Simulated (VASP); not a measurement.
All values below come from LDA (Ceperley-Alder, Perdew-Zunger) with spin-orbit coupling, VASP's LDA PAW potentials (set 64) (plane waves; VASP).

VASP ran on this input.

KPOINTS:
```
Automatic mesh
0
Gamma
6 6 6
0 0 0
```

File POSCAR:
```
IrF3
1
    2.5044870000     1.4459660000     4.6177860000
   -2.5044870000     1.4459660000     4.6177860000
    0.0000000000    -2.8919320000     4.6177860000
Ir F
2 6
Direct
  0.0000000000   0.0000000000   0.0000000000
  0.5000000000   0.5000000000   0.5000000000
  0.9208700000   0.2500000000   0.5791300000
  0.0791300000   0.7500000000   0.4208700000
  0.5791300000   0.9208700000   0.2500000000
  0.4208700000   0.0791300000   0.7500000000
  0.2500000000   0.5791300000   0.9208700000
  0.7500000000   0.4208700000   0.0791300000
```

**INCAR**
```
LORBIT  =  11   # lm-projected
LNONCOLLINEAR  =  .TRUE.
LREAL  =  .FALSE.
SIGMA  =  0.05   # width (eV)
PREC  =  Accurate
SYSTEM  =  IrF3
NELM  =  100   # most electronic steps
LSORBIT  =  .TRUE.
ALGO  =  Normal   # blocked Davidson
ISMEAR  =  -1
LWAVE  =  .FALSE.
LASPH  =  .TRUE.
LMAXMIX  =  6   # l cut-off of mixed one-centre charges
GGA_COMPAT  =  .FALSE.
EDIFF  =  1E-6   # SCF stop (eV)
MAGMOM  =  24*0.0
LCHARG  =  .FALSE.
ENCUT  =  400   # plane-wave cut-off (eV)
ISIF  =  2   # forces and stress, cell fixed
```

POTCAR, in this order: Ir F (LDA.64 set). Program: vasp_ncl.

Output of the run:

### OSZICAR
```
       N       E                     dE             d eps       ncg     rms          rms(c)
DAV:   1     0.570813714274E+03    0.57081E+03   -0.27732E+04  4640   0.134E+03
DAV:   2     0.131677834982E+02   -0.55765E+03   -0.53689E+03  4656   0.418E+02
DAV:   3    -0.486501108885E+02   -0.61818E+02   -0.59345E+02  5512   0.146E+02
DAV:   4    -0.510506566126E+02   -0.24005E+01   -0.23796E+01  5552   0.308E+01
DAV:   5    -0.511207341313E+02   -0.70078E-01   -0.69974E-01  5728   0.519E+00    0.419E+01
DAV:   6    -0.462093576194E+02    0.49114E+01   -0.20232E+01  6976   0.367E+01    0.273E+01
DAV:   7    -0.458109502658E+02    0.39841E+00   -0.17974E+00  6592   0.121E+01    0.163E+01
DAV:   8    -0.456851975703E+02    0.12575E+00   -0.25060E-01  6704   0.513E+00    0.399E+00
DAV:   9    -0.456841989573E+02    0.99861E-03   -0.43195E-02  4992   0.139E+00    0.709E-01
DAV:  10    -0.456808520464E+02    0.33469E-02   -0.14781E-02  6328   0.112E+00    0.395E-01
DAV:  11    -0.456809081699E+02   -0.56124E-04   -0.10575E-03  5032   0.215E-01    0.233E-01
DAV:  12    -0.456808673182E+02    0.40852E-04   -0.93004E-05  6480   0.799E-02    0.118E-01
DAV:  13    -0.456808619813E+02    0.53369E-05   -0.25446E-05  6448   0.428E-02    0.220E-02
DAV:  14    -0.456808620307E+02   -0.49405E-07   -0.18040E-06  4096   0.884E-03
   1 F= -.45680862E+02 E0= -.45680842E+02  d E =-.394649E-04  mag=    -0.0000     0.0000     0.0000
```

### OUTCAR
```
------------------------ aborting loop because EDIFF is reached ----------------------------------------
  FORCE on cell =-STRESS in cart. coord.  units (eV):
  Direction    XX          YY          ZZ          XY          YZ          ZX
  --------------------------------------------------------------------------------------
  Total      -13.0119746    -13.0119703    -12.5785353      0.0000000     -0.0000000      0.0000000
  in kB     -207.7743224   -207.7742524   -200.8531923      0.0000000     -0.0000000      0.0000000
  external PRESSURE =    -205.4672557 kB  Pullay stress =       0.0000000 kB
  volume of cell :      100.34
      direct lattice vectors                 reciprocal lattice vectors
     2.504487000  1.445966000  4.617786000     0.199641683  0.115263199  0.072184665
    -2.504487000  1.445966000  4.617786000    -0.199641683  0.115263199  0.072184665
     0.000000000 -2.891932000  4.617786000     0.000000000 -0.230526398  0.072184665
 POSITION                                       TOTAL-FORCE (eV/Angst)
 -----------------------------------------------------------------------------------
      0.00000      0.00000      0.00000        -0.000000      0.000000      0.000000
      0.00000      0.00000      6.92668        -0.000000      0.000000      0.000000
      1.68019      0.01823      8.08113        -0.233078     -0.403703      0.000000
     -1.68019     -0.01823      5.77223         0.233078      0.403703      0.000000
     -0.85588      1.44597      8.08113         0.466156      0.000000     -0.000000
      0.85588     -1.44597      5.77223        -0.466156      0.000000     -0.000000
     -0.82430     -1.46420      8.08113        -0.233078      0.403703      0.000000
      0.82430      1.46420      5.77223         0.233078     -0.403703      0.000000
 -----------------------------------------------------------------------------------
    total drift:                               -0.000000      0.000000      0.000000
  FREE ENERGIE OF THE ION-ELECTRON SYSTEM (eV)
  ---------------------------------------------------
  free  energy   TOTEN  =       -45.6808620307 eV

  energy  without entropy=      -45.6808225658  energy(sigma->0) =      -45.68084230

 total charge

# of ion       s       p       d       tot
------------------------------------------
    1        0.445   0.537   6.849   7.831
    2        0.445   0.537   6.849   7.831
    3        1.761   4.312   0.000   6.074
    4        1.761   4.312   0.000   6.074
    5        1.761   4.312   0.000   6.074
    6        1.761   4.312   0.000   6.074
    7        1.761   4.312   0.000   6.074
    8        1.761   4.312   0.000   6.074
--------------------------------------------------
tot         11.458  26.948  13.698  52.105

 magnetization (x)

# of ion       s       p       d       tot
------------------------------------------
    1        0.000  -0.000   0.000   0.000
    2        0.000   0.000   0.000   0.000
    3        0.000  -0.000   0.000  -0.000
    4        0.000  -0.000   0.000  -0.000
    5       -0.000   0.000   0.000   0.000
    6       -0.000   0.000   0.000   0.000
    7        0.000  -0.000   0.000  -0.000
    8        0.000  -0.000   0.000  -0.000
--------------------------------------------------
tot          0.000  -0.000   0.000  -0.000

 magnetization (y)

# of ion       s       p       d       tot
------------------------------------------
    1       -0.000  -0.000   0.000  -0.000
    2        0.000   0.000   0.000   0.000
    3        0.000  -0.000   0.000  -0.000
    4        0.000  -0.000   0.000  -0.000
    5        0.000   0.000   0.000   0.000
    6        0.000   0.000   0.000   0.000
    7       -0.000   0.000   0.000   0.000
    8       -0.000   0.000   0.000   0.000
--------------------------------------------------
tot          0.000   0.000   0.000   0.000

 magnetization (z)

# of ion       s       p       d       tot
------------------------------------------
    1        0.000  -0.000   0.000   0.000
    2       -0.000   0.000  -0.000  -0.000
    3       -0.000  -0.000   0.000  -0.000
    4       -0.000  -0.000   0.000  -0.000
    5        0.000   0.000   0.000   0.000
    6        0.000   0.000   0.000   0.000
    7        0.000   0.000   0.000   0.000
    8        0.000   0.000   0.000   0.000
--------------------------------------------------
tot         -0.000   0.000   0.000   0.000

 Ion:    1  E_soc:     -1.1268436

 Ion:    2  E_soc:     -1.1268436

 Ion:    3  E_soc:      0.0014584

 Ion:    4  E_soc:      0.0014584

 Ion:    5  E_soc:      0.0014584

 Ion:    6  E_soc:      0.0014584

 Ion:    7  E_soc:      0.0014584

 Ion:    8  E_soc:      0.0014584
```
(Selected blocks of OUTCAR.)

At this cut-off the stress carries a Pulay error, which pulls relaxed volumes low.

The structure comes from a computed database's IrF3 entry (R-3c); how it stands against other phases isn't given here. The cell was not relaxed at this level. The run is one of a series of settings (GGA_COMPAT = .FALSE., LNONCOLLINEAR = .TRUE., LSORBIT = .TRUE., MAGMOM = 0.0 0.0 0.0 0.0 0.0 0.0 0.0 0.0 0.0 0.0 0.0 0.0 0.0 0.0 0.0 0.0 0.0 0.0 0.0 0.0 0.0 0.0 0.0 0.0, program vasp_ncl against the base run), some of them coarse on purpose.
